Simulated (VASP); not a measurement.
Given:

```yaml
crystal:
  lattice:
    - [1.87800, -3.25280, 0.00000]
    - [1.87800, 3.25280, 0.00000]
    - [0.00000, 0.00000, 4.89514]
  atoms:
    - { symbol: Pt, position: [0.00000, 0.00000, 0.00000] }
    - { symbol: Se, position: [0.33333, 0.66667, 0.25983] }
    - { symbol: Se, position: [0.66667, 0.33333, 0.74017] }
```

Calculation: PBEsol GGA, VASP's PBE PAW potentials (set 64) (plane waves; VASP 6.6.1). Settings: 480 eV cut-off, 10×10×6 Γ-centred mesh, first-order Methfessel-Paxton smearing of 0.10 eV, potentials Pt Se.

Without a dispersion term in the relaxation, distances and binding between the weakly bound layers, chains or molecules are unreliable, and so is what depends on them.

Each row applies one change to this cell, which was relaxed at other settings and keeps the small stress of the first row; at a fixed cut-off the stress holds a Pulay part, so it need not integrate to ΔE exactly. Stress is in GPa, positive when the cell is compressed.

```csv
change,ΔE (meV/atom),σxx,σyy,σzz,"largest shear component, with its sign (GPa)",largest force (eV/Å)
none,0.0,0.13,0.13,-0.20,0.00,0.007
isotropic strain of +0.5 % with the ions relaxed,0.9,-1.23,-1.23,-0.70,0.00,0.000
isotropic strain of -0.5 % with the ions relaxed,1.3,1.63,1.63,0.44,0.00,0.004
isotropic strain of +1.0 % with the ions relaxed,3.7,-2.53,-2.53,-1.16,0.00,0.000
isotropic strain of -1.0 % with the ions relaxed,4.8,3.21,3.21,1.13,0.00,0.003
isotropic strain of +1.5 % with the ions relaxed,8.6,-3.73,-3.73,-1.53,0.00,0.003
isotropic strain of -1.5 % with the ions relaxed,10.7,4.90,4.90,1.93,0.00,0.001
isotropic strain of +2.0 % with the ions relaxed,15.2,-4.86,-4.86,-1.85,0.00,0.003
isotropic strain of -2.0 % with the ions relaxed,19.1,6.71,6.71,2.88,0.00,0.004
isotropic strain of +2.5 % with the ions relaxed,23.4,-5.89,-5.89,-2.07,0.00,0.000
isotropic strain of -2.5 % with the ions relaxed,30.2,8.62,8.62,3.95,0.00,0.001
isotropic strain of +3.0 % with the ions relaxed,33.1,-6.83,-6.83,-2.18,0.00,0.000
isotropic strain of -3.0 % with the ions relaxed,44.3,10.73,10.73,5.24,0.00,0.004
```

Failed runs are left out, and for metals the shear rows, which the mesh's noise covers.

The compound is PtSe2 in the 1T layered structure.
